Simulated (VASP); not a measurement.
# Ga2SbP with r2SCAN: from relaxation to properties, part 2 of 6

Aim: relax Ga2SbP, then compute properties on the relaxed cell. The cell is invented: it takes the structure of COD entry 9008846, GaP (space group 216 there), with some of its atoms replaced by other elements, volume scaled by an estimate. It may not be a known or stable phase. The atoms of the start are displaced at random from the sites of a P-4m2 cell.

VASP 6.6.1, plane waves and PAW; the level of theory is named at each step.

So far, gap on the k-mesh (eV): step 2 (rough relaxation of the start cell) 0.476.

### 3. Full relaxation (r2SCAN)

Level of this step: r2SCAN; plane waves and PAW (Sb, Ga_d, P); invented cell (VASP).

Properties are meant for the cell that this level of theory prefers, so cell and atoms are relaxed first (ISIF = 3) until forces and stress are small; EDIFFG sets the threshold.

Input file INCAR:

```
SYSTEM = Ga2SbP
PREC = Accurate
ENCUT = 400
EDIFF = 1E-06
NELM = 100
ISMEAR = 0
SIGMA = 0.05
LREAL = .FALSE.
ALGO = Normal
METAGGA = R2SCAN
LASPH = .TRUE.
NBANDS = 24
LORBIT = 11
LWAVE = .FALSE.
LCHARG = .FALSE.
KPAR = 2
IBRION = 2
NSW = 60
ISIF = 3
EDIFFG = -0.01
```

Input file POSCAR:

```
Ga2SbP
1.0
    2.9038293700     -2.9035836200      0.0000000000
    2.9038293700      2.9035836200      0.0000000000
   -0.0013312600      0.0000000000      5.7582593600
Sb Ga P
1 2 1
Direct
    0.5012612020      0.4987387980      0.5000000000
    0.0013857260      0.5005696710      0.7765172180
    0.4994303290      0.9986142740      0.2234827820
    0.9998251040      0.0001748960      0.0000000000
```

Input file KPOINTS:

```
Automatic mesh
0
Gamma
5 5 4
0 0 0
```

PAW data sets: Sb, Ga_d and P (PBE family, release 64).

The cell reached was symmetrised within 0.01 Å before this step, which raises the operations from 1 to 2, which the run then keeps.

Launch:

```bash
mpirun -np 2 vasp_std
```

What it wrote:

```text
[banner, memory and clock lines left out]
running    2 mpi-ranks, on    1 nodes
 distrk:  each k-point on    1 cores,    2 groups
 distr:  one band on    1 cores,    1 groups

 POSCAR found type information on POSCAR SbGaP
 POSCAR found :  3 types and       4 ions
 [... a notice as in an earlier step ...]

 LDA part: xc-table for (None), standard interpolation
 POSCAR, INCAR and KPOINTS ok, starting setup
 FFT: planning ... GRIDC
 FFT: planning ... GRID_SOFT
 FFT: planning ... GRID
 WAVECAR not read
 entering main loop
       N       E                     dE             d eps       ncg     rms          rms(c)
DAV:   1     0.168722733594E+03    0.16872E+03   -0.15153E+04  1592   0.179E+03
DAV:   2    -0.403959394632E+02   -0.20912E+03   -0.20384E+03  1744   0.414E+02
DAV:   3    -0.622413456345E+02   -0.21845E+02   -0.21747E+02  1952   0.111E+02
DAV:   4    -0.627980289592E+02   -0.55668E+00   -0.55625E+00  1888   0.201E+01
DAV:   5    -0.628124179352E+02   -0.14389E-01   -0.14387E-01  2048   0.288E+00    0.544E+00
DAV:   6    -0.587022122336E+02    0.41102E+01   -0.10653E+00  2080   0.147E+01    0.361E+00
DAV:   7    -0.587014686980E+02    0.74354E-03   -0.37369E-01  1928   0.452E+00    0.160E+00
DAV:   8    -0.587066457031E+02   -0.51770E-02   -0.25327E-02  2024   0.135E+00    0.536E-01
DAV:   9    -0.587064031648E+02    0.24254E-03   -0.69589E-03  1856   0.642E-01    0.621E-02
DAV:  10    -0.587063765516E+02    0.26613E-04   -0.73470E-04  1992   0.189E-01    0.472E-02
DAV:  11    -0.587063828186E+02   -0.62670E-05   -0.90460E-05  2040   0.601E-02    0.157E-02
DAV:  12    -0.587063804190E+02    0.23996E-05   -0.51176E-06  1672   0.163E-02    0.737E-03
DAV:  13    -0.587063792123E+02    0.12067E-05   -0.26165E-06  1608   0.128E-02    0.181E-03
DAV:  14    -0.587063798893E+02   -0.67703E-06   -0.22316E-07  1200   0.607E-03
   1 F= -.58706380E+02 E0= -.58706380E+02  d E =-.587064E+02
 curvature:   0.00 expect dE= 0.000E+00 dE for cont linesearch  0.000E+00
 trial: gam= 0.00000 g(F)=  0.616E-04 g(S)=  0.652E-03 ort = 0.000E+00 (trialstep = 0.100E+01)
 search vector abs. value=  0.713E-03
 bond charge predicted
       N       E                     dE             d eps       ncg     rms          rms(c)
DAV:   1    -0.587084599429E+02   -0.20807E-02   -0.46390E-02  1968   0.207E+00    0.284E-01
DAV:   2    -0.587073955291E+02    0.10644E-02   -0.43412E-03  1896   0.953E-01    0.156E-01
DAV:   3    -0.587069082677E+02    0.48726E-03   -0.52423E-04  2304   0.316E-01    0.325E-02
DAV:   4    -0.587068999382E+02    0.83295E-05   -0.18937E-04  1816   0.129E-01    0.645E-03
DAV:   5    -0.587068964119E+02    0.35262E-05   -0.13316E-05  1984   0.326E-02    0.258E-03
DAV:   6    -0.587068958250E+02    0.58689E-06   -0.60527E-07  1104   0.100E-02
   2 F= -.58706896E+02 E0= -.58706896E+02  d E =-.515936E-03
[...]
3 F= -.58706981E+02 E0= -.58706981E+02  d E =-.600934E-03
[...]
4 F= -.58706922E+02 E0= -.58706922E+02  d E =-.541887E-03
[...]
5 F= -.58706997E+02 E0= -.58706997E+02  d E =-.617311E-03
[...]
6 F= -.58707064E+02 E0= -.58707064E+02  d E =-.672086E-04
 trial-energy change:   -0.000067  1 .order   -0.000102   -0.000308    0.000104
 step:   0.7109(harm=  0.8442)  dis= 0.00033  next Energy=   -58.707085 (dE=-0.883E-04)
 bond charge predicted
       N       E                     dE             d eps       ncg     rms          rms(c)
DAV:   1    -0.587073285554E+02   -0.26507E-03   -0.51155E-03  2104   0.884E-01    0.106E-01
DAV:   2    -0.587071548983E+02    0.17366E-03   -0.72539E-04  2016   0.405E-01    0.541E-02
DAV:   3    -0.587070933080E+02    0.61590E-04   -0.86626E-05  2400   0.129E-01    0.122E-02
DAV:   4    -0.587070878712E+02    0.54368E-05   -0.22304E-05  1880   0.497E-02    0.273E-03
DAV:   5    -0.587070866444E+02    0.12267E-05   -0.15292E-06  1224   0.128E-02    0.129E-03
DAV:   6    -0.587070856153E+02    0.10291E-05   -0.29769E-07   944   0.652E-03    0.475E-04
DAV:   7    -0.587070855618E+02    0.53472E-07   -0.88014E-08   960   0.349E-03
   7 F= -.58707086E+02 E0= -.58707086E+02  d E =-.883619E-04
 curvature:  -0.45 expect dE=-0.848E-05 dE for cont linesearch -0.444E-05
 trial: gam=-0.16373 g(F)=  0.746E-05 g(S)=  0.113E-04 ort = 0.606E-04 (trialstep = 0.105E+01)
 search vector abs. value=  0.894E-05
 reached required accuracy - stopping structural energy minimisation
```

The job ended after 6.6 min (2 MPI ranks of Intel Xeon Platinum 8375C at 2.90GHz (Ice Lake), shared host; peak memory 0.41 GiB).

Parts of OUTCAR (step 3):

```text
  LATTYP: Found a base centered monoclinic cell.
 ALAT       =     5.8076587400
 B/A-ratio  =     0.9999153704
 C/A-ratio  =     0.9914941238
 COS(beta)  =    -0.0002311914

 Subroutine GETGRP returns: Found  2 space group operations
 (whereof  2 operations were pure point group operations)

The static configuration has the point symmetry C_2 .

 Found     33 irreducible k-points:

   k-points           NKPTS =     33   k-points in BZ     NKDIM =     33   number of bands    NBANDS=     24

   dimension x,y,z NGX =    28 NGY =   28 NGZ =   40
   dimension x,y,z NGXF=    56 NGYF=   56 NGZF=   80

   ENCUT  =  400.0 eV  29.40 Ry    5.42 a.u.   6.70  6.70  9.39*2*pi/ulx,y,z

   NELECT =      36.0000    total number of electrons

 E-fermi :   5.0965

 k-point     1 :       0.0000    0.0000    0.0000
  band No.  band energies     occupation
    ...
     14       1.6817      2.00000
     15       1.6818      2.00000
     16       4.6161      2.00000
     17       4.8492      2.00000
     18       4.8492      2.00000
     19       5.3308      0.00000
     20       6.0147      0.00000
     21       6.9461      0.00000
     22       8.2331      0.00000
     23       8.2332      0.00000
    ...

 k-point     2 :       0.2000   -0.0000   -0.0000
  band No.  band energies     occupation
    ...
     14       0.7633      2.00000
     15       1.9190      2.00000
     16       2.5138      2.00000
     17       3.6679      2.00000
     18       4.6970      2.00000
     19       6.0705      0.00000
     20       7.3337      0.00000
     21       8.0805      0.00000
     22       8.5397      0.00000
     23       8.6318      0.00000
    ...

  Total        0.0098542      0.0102057      0.0247956      0.0000000      0.0000000     -0.0078410
  in kB        0.1627823      0.1685879      0.4095990      0.0000000      0.0000000     -0.1295252
  external PRESSURE =       0.2469898 kB  Pullay stress =       0.0000000 kB

  energy-cutoff  :      400.00
  volume of cell :       96.99
      direct lattice vectors                 reciprocal lattice vectors
     2.896095980 -2.896050805  0.000923614     0.172646217 -0.172648905 -0.000014744
     2.896095980  2.896050805  0.000923614     0.172646217  0.172648905 -0.000014744
     0.000493775  0.000000000  5.781981000    -0.000055157  0.000000000  0.172951109

 POSITION                                       TOTAL-FORCE (eV/Angst)
 -----------------------------------------------------------------------------------
      2.89634     -0.00684      2.89191        -0.000000      0.001919     -0.000000
      1.45315      1.44538      4.48838        -0.004392      0.002462      0.005166
      4.33953      1.44538      1.29545         0.004392      0.002462     -0.005166
      2.89610     -2.89495      0.00092         0.000000     -0.006842      0.000000
 -----------------------------------------------------------------------------------
    total drift:                                0.000000     -0.005612     -0.000000

  FREE ENERGIE OF THE ION-ELECTRON SYSTEM (eV)
  ---------------------------------------------------
  free  energy   TOTEN  =       -58.7070855618 eV

  energy  without entropy=      -58.7070855618  energy(sigma->0) =      -58.70708556

 total charge
# of ion       s       p       d       tot
------------------------------------------
    1        1.097   1.426   0.031   2.553
    2        0.848   0.798   9.988  11.633
    3        0.848   0.798   9.988  11.633
    4        1.016   1.477   0.000   2.493
--------------------------------------------------
tot          3.809   4.498  20.006  28.313

[... 1 part as in an earlier step ...]

[... 7 further parts left out ...]
```

The run keeps the 2 symmetry operations of its start, so it cannot find a distortion of lower symmetry.

The steps of the relaxation:

| step | energy less that of the first step (eV) | largest force (eV/Å) | pressure (GPa) | volume (Å³) |
| --- | --- | --- | --- | --- |
| 1 | 0.0000 | 0.0244 | -0.07 | 97.10 |
| 2 | -0.0005 | 0.0087 | 0.05 | 96.95 |
| 3 | -0.0006 | 0.0097 | 0.09 | 96.89 |
| 4 | -0.0005 | 0.0230 | 0.19 | 96.76 |
| 5 | -0.0006 | 0.0122 | 0.12 | 96.85 |
| 6 | -0.0007 | 0.0077 | -0.05 | 97.07 |
| 7 | -0.0007 | 0.0072 | 0.02 | 96.99 |

| cell as run | before | after | change |
| --- | --- | --- | --- |
| a (Å) | 4.106 | 4.096 | -0.3 % |
| b (Å) | 4.106 | 4.096 | -0.3 % |
| c (Å) | 5.758 | 5.782 | +0.4 % |
| α (°) | 90.01 | 89.98 | -0.0 % |
| β (°) | 90.01 | 89.98 | -0.0 % |
| volume (Å³/atom) | 24.28 | 24.25 | -0.1 % |

Final coordinates:

```xyz
4
Lattice="2.8961 -2.8961 0.0009 2.8961 2.8961 0.0009 0.0005 0.0000 5.7820" Properties=species:S:1:pos:R:3 pbc="T T T"
Sb    2.8963   -0.0068    2.8919
Ga    1.4532    1.4454    4.4884
Ga    4.3395    1.4454    1.2954
P     2.8961   -2.8949    0.0009
```

Numbers from this step:

| Property | Result |
| --- | --- |
| irreducible k-points | 33 |
| symmetry operations | 2 |
| free energy (TOTEN) | -58.7071 eV |
| Fermi energy | 5.096 eV |
| pressure | 0.02470 GPa |
| SCF cycles over all ionic steps | 52 |
| gap on the k-mesh | 0.4816 eV |
| least direct gap on the k-mesh | 0.4816 eV |

It ends with a largest force of 0.007 eV/Å and a pressure of 0.02 GPa.

### 4. Density, ELF and potential (r2SCAN)

The relaxed cell gets a fresh self-consistent run, on a basis set for its own volume, to fix the density and to check the remaining stress.

INCAR: that of step 3 with these lines changed.

```diff
@@ -14,7 +14,5 @@
 LWAVE = .FALSE.
-LCHARG = .FALSE.
-KPAR = 2
-IBRION = 2
-NSW = 60
-ISIF = 3
-EDIFFG = -0.01
+LCHARG = .TRUE.
+ISIF = 2
+LELF = .TRUE.
+LVHAR = .TRUE.
```

Input file POSCAR:

```
Ga2SbP
1.0
    2.8960959798     -2.8960508051      0.0009236138
    2.8960959798      2.8960508051      0.0009236138
    0.0004937753      0.0000000000      5.7819809996
Sb Ga P
1 2 1
Direct
    0.5011804053      0.4988195947      0.5000000000
    0.0012711293      0.5003588440      0.7761899576
    0.4996411560      0.9987288707      0.2238100424
    0.9998096703      0.0001903297      0.0000000000
```

KPOINTS is that of step 3.

Launch:

```bash
mpirun -np 2 vasp_std
```

What it wrote:

```text
[banner, memory and clock lines left out]
running    2 mpi-ranks, on    1 nodes
 distrk:  each k-point on    2 cores,    1 groups
 distr:  one band on    1 cores,    2 groups

 POSCAR found type information on POSCAR SbGaP
 POSCAR found :  3 types and       4 ions
 [... a notice as in an earlier step ...]

 LDA part: xc-table for (None), standard interpolation
 POSCAR, INCAR and KPOINTS ok, starting setup
 FFT: planning ... GRIDC
 FFT: planning ... GRID_SOFT
 FFT: planning ... GRID
 WAVECAR not read
 entering main loop
       N       E                     dE             d eps       ncg     rms          rms(c)
DAV:   1     0.172657610452E+03    0.17266E+03   -0.15099E+04  1600   0.180E+03
DAV:   2    -0.407805380106E+02   -0.21344E+03   -0.20775E+03  1800   0.420E+02
DAV:   3    -0.622465965065E+02   -0.21466E+02   -0.21375E+02  1920   0.111E+02
DAV:   4    -0.627973787213E+02   -0.55078E+00   -0.55030E+00  1928   0.203E+01
DAV:   5    -0.628109449101E+02   -0.13566E-01   -0.13564E-01  2024   0.280E+00    0.545E+00
DAV:   6    -0.587028274530E+02    0.41081E+01   -0.10611E+00  2080   0.146E+01    0.361E+00
DAV:   7    -0.587021002538E+02    0.72720E-03   -0.37602E-01  1928   0.453E+00    0.160E+00
DAV:   8    -0.587072000825E+02   -0.50998E-02   -0.25149E-02  2032   0.136E+00    0.537E-01
DAV:   9    -0.587069317546E+02    0.26833E-03   -0.69740E-03  1880   0.637E-01    0.620E-02
DAV:  10    -0.587069074443E+02    0.24310E-04   -0.74433E-04  2056   0.190E-01    0.474E-02
DAV:  11    -0.587069127748E+02   -0.53304E-05   -0.87844E-05  1936   0.593E-02    0.157E-02
DAV:  12    -0.587069103992E+02    0.23756E-05   -0.54103E-06  1696   0.168E-02    0.721E-03
DAV:  13    -0.587069094137E+02    0.98552E-06   -0.25915E-06  1552   0.131E-02
   1 F= -.58706909E+02 E0= -.58706909E+02  d E =-.973591E-13
```

Run time: 78 s. Hardware: 2 MPI ranks; peak memory 0.33 GiB; 2.6 min of CPU time.

From OUTCAR (step 4):

```text
  LATTYP: Found a base centered monoclinic cell.
 ALAT       =     5.7921922542
 B/A-ratio  =     0.9999843507
 C/A-ratio  =     0.9982370693
 COS(beta)  =    -0.0004043158

The static configuration has the point symmetry C_2 .

 Found     33 irreducible k-points:

   ENCUT  =  400.0 eV  29.40 Ry    5.42 a.u.   6.68  6.68  9.43*2*pi/ulx,y,z

   NELECT =      36.0000    total number of electrons

 E-fermi :   5.0968

 k-point     1 :       0.0000    0.0000    0.0000
  band No.  band energies     occupation
    ...
     14       1.6818      2.00000
     15       1.6819      2.00000
     16       4.6162      2.00000
     17       4.8492      2.00000
     18       4.8492      2.00000
     19       5.3309      0.00000
     20       6.0148      0.00000
     21       6.9461      0.00000
     22       8.2332      0.00000
     23       8.2333      0.00000
    ...

 k-point     2 :       0.2000    0.0000    0.0000
  band No.  band energies     occupation
    ...
     14       0.7634      2.00000
     15       1.9192      2.00000
     16       2.5138      2.00000
     17       3.6680      2.00000
     18       4.6970      2.00000
     19       6.0705      0.00000
     20       7.3338      0.00000
     21       8.0805      0.00000
     22       8.5398      0.00000
     23       8.6319      0.00000
    ...

  Total       -0.0187097     -0.0183332     -0.0011416      0.0000000      0.0000000     -0.0075095
  in kB       -0.3090661     -0.3028462     -0.0188589      0.0000000      0.0000000     -0.1240492
  external PRESSURE =      -0.2102571 kB  Pullay stress =       0.0000000 kB

 POSITION                                       TOTAL-FORCE (eV/Angst)
 -----------------------------------------------------------------------------------
      2.89634     -0.00684      2.89191         0.000000      0.002004     -0.000000
      1.45315      1.44538      4.48838        -0.004021      0.002334      0.005624
      4.33953      1.44538      1.29545         0.004021      0.002334     -0.005624
      2.89610     -2.89495      0.00092         0.000000     -0.006673      0.000000
 -----------------------------------------------------------------------------------
    total drift:                                0.000000     -0.005949      0.000000

  FREE ENERGIE OF THE ION-ELECTRON SYSTEM (eV)
  ---------------------------------------------------
  free  energy   TOTEN  =       -58.7069094137 eV

  energy  without entropy=      -58.7069094137  energy(sigma->0) =      -58.70690941

[... 5 parts as in an earlier step ...]

[... 7 further parts left out ...]
```

Numbers from this step:

```
SCF cycles                     : 13
free energy (TOTEN)            : -58.7069 eV
Fermi energy                   : 5.097 eV
pressure                       : -0.02103 GPa
gap on the k-mesh              : 0.4817 eV
least direct gap on the k-mesh : 0.4817 eV
```

Valence electrons inside each PAW sphere by angular momentum. Sphere charges, by row:

| atom | s (e) | p (e) | d (e) | tot (e) |
| --- | --- | --- | --- | --- |
| Sb1 | 1.097 | 1.426 | 0.031 | 2.553 |
| Ga2 | 0.848 | 0.798 | 9.988 | 11.63 |
| Ga3 | 0.848 | 0.798 | 9.988 | 11.63 |
| P4 | 1.016 | 1.477 | 0 | 2.493 |

Electrostatic potential energy in the ac plane at fractional y = 0.000, with atoms of Ga and P within 0.2 Å of it. With pseudopotentials it is smooth inside the atoms' cores, unlike the true potential.

Ten even steps from '0' (-76 eV) to '9' (4 eV), each cell a mean:
```
00589999999720
23789999999853
78999999999988
99999999999999
99999999999999
99999999999999
99999999999999
99999999999999
99999999999999
99999999999999
99999999999999
99999877889999
99998655579999
99997533458999
99996432358999
88997533468998
45888755678875
01589888899830
00489999999710
```
Columns run along a (4.1 Å; values clipped at the 3rd and 97th percentile), rows up along c (5.8 Å). Atoms in or near the plane, at fractional coordinates: Ga at (0.50, 0.22), P at (0.00, 0.00).

ELF in the ac plane at fractional y = 0.000, with atoms of Ga and P within 0.2 Å of it. It is the smooth field of the valence electrons, not physical close to the nuclei.

Ten even steps from '0' (0.01) to '9' (0.90), each cell a mean:
```
35786421257864
77775200136777
88753100014688
87531000002467
54210000000134
11000000000011
00000000000000
00000000000000
00000111110000
00001222221000
00012333322100
00112333322100
11122221222211
44332100023344
77643101023577
89974200135799
89995321247999
47997432359996
14898532369973
```
Columns run along a (4.1 Å), rows up along c (5.8 Å). Atoms in or near the plane, at fractional coordinates: Ga at (0.50, 0.22), P at (0.00, 0.00).

Valence density in the ac plane at fractional y = 0.000, with atoms of Ga and P within 0.2 Å of it. It is the smooth field of the valence electrons, not physical close to the nuclei.

Ten steps, logarithmic in the rise over the least value, from '0' (0 e/Å³) to '9' (15 e/Å³), each cell a mean:
```
23332222223333
33332222222333
33322222222233
32222211222223
22222211122222
22222222222222
22222222222222
11222222222211
11222222222211
11222222222221
11222222222221
22222344332222
22223467642222
22224799863222
22234799963322
33334689863333
44433466543344
33433333333443
03433222223442
```
Columns run along a (4.1 Å), rows up along c (5.8 Å). Atoms in or near the plane, at fractional coordinates: Ga at (0.50, 0.22), P at (0.00, 0.00).

In this run the pressure is -0.02 GPa, small enough to go on.

(Continued in part 3 of 6.)

[Lines on the potential files, build, host, timing and source positions are cut from VASP's logs without a mark.]

[Logs are printed without paths, hosts, clocks, repeated set-up lines and the standing remarks that a program may print on its own settings, such as how far it seeks lower states.]

[Hosts, paths, dates, database ids (printed as entryN), source tags and the programs' standing remarks are cut or masked in the printed files.]

[A measured line is paired with the nearest computed mode of its activity, which favours agreement.]

[In band tables of VASP the shares of atoms and orbitals are scaled to a sum of 1 inside the atoms' spheres.]
